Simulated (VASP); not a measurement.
Calculation: PBEsol GGA, VASP's PBE PAW potentials (set 64) (plane waves; VASP). For the alloy's cell: Run with 400 eV cut-off, 11×11×11 Γ-centred mesh, tetrahedra with Blöchl corrections, potentials Cu Al.

```json
[
 {"end member": "Al (fcc)", "E (eV/atom)": "-4.0930", "V (Å³/atom)": "16.14", "gap (eV)": "0.00"},
 {"end member": "Cu (fcc)", "E (eV/atom)": "-4.3094", "V (Å³/atom)": "11.31", "gap (eV)": "0.00"}
]
```

An ordered cell with a fraction 0.25 of the second end member relaxes to

Al3Cu is modelled in the cubic space group Pm-3m (No. 221), the Cu3Au type structure, Pearson symbol cP4. Conventional cell: a = b = c = 3.891 Å, α = β = γ = 90.00°. Cu on 1a is surrounded by 12 Al at 2.751 Å (cuboctahedral). Al on 3c is coordinated by 8 Al at 2.751 Å and 4 Cu at 2.751 Å (cuboctahedral). (Neighbours: up to the widest gap in distance over summed covalent radii, below 1.35, at either atom.)

**Question.** Estimate the mixing energy, the deviation from a linear volume and the gap.

**Answer.** Its energy is -4.1782 eV/atom, so the mixing energy is -31 meV/atom. The volume of 14.73 Å³/atom lies -1.4 % from the linear mean. The cell is without a gap at this level.
